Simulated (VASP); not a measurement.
Set up this calculation in VASP 6.6.1, as the native input.

* Task: single point
* Functional: PBE
* Dispersion: D3(BJ)
* Potentials or basis: VASP PAW PBE potentials, release 64 (Ta_pv, O)
* Cutoff: 520 eV
* k mesh: 18 × 18 × 1
* Occupations: gaussian, width 0.1 eV
* Spin: no spin polarisation
* Dipole correction: yes
* Further INCAR settings: ALGO = Fast; EDIFF = 1e-06; NBANDS = 18

The structure of TaO2 lies in POSCAR:

```
TaO2
1.0
    2.9658439038      0.0000000000      0.0000000000
   -1.4829219519      2.5684961644      0.0000000000
    0.0000000000      0.0000000000     32.0000000000
Ta O
1 2
Direct
    0.0000000000      0.0000000000      0.5000000000
    0.3333333333      0.6666666667      0.5369894754
    0.3333333333      0.6666666667      0.4630105246
```

The cell was built by a generator and needn't be a form met in nature.

One way to write it, as run:

INCAR

```
SYSTEM = TaO2
ALGO = Fast
DIPOL = 0.5 0.5 0.500
EDIFF = 1E-6
ENCUT = 520
GGA = PE
IDIPOL = 3
ISIF = 2
ISMEAR = 0
IVDW = 12
LASPH = .TRUE.
LCHARG = .FALSE.
LDIPOL = .TRUE.
LREAL = .FALSE.
LWAVE = .FALSE.
NBANDS = 18
NELM = 100
PREC = Accurate
SIGMA = 0.1
```

KPOINTS

```
k-points
0
G
  18 18 1
  0 0 0
```

Potentials or basis: VASP PAW PBE potentials, release 64 (Ta_pv, O).

Launch:

```bash
$ cat potpaw_PBE.64/Ta_pv/POTCAR potpaw_PBE.64/O/POTCAR > POTCAR
$ mpirun -np 1 vasp_std > vasp.out
```

Results of the run:

```
Largest force              : 0.074 eV/Å
Band gap on the k mesh     : none (metal or under the smearing width)
Dispersion energy per atom : -0.142 eV
```

Caveat: an odd number of electrons without spin polarisation forces a metal; a magnetic or distorted state may lie lower.

Wall time 3.7 min on 1 thread of Intel(R) Xeon(R) Platinum 8259CL CPU @ 2.50GHz (Skylake/Cascade Lake), on a shared host, peak memory 0.46 GiB.
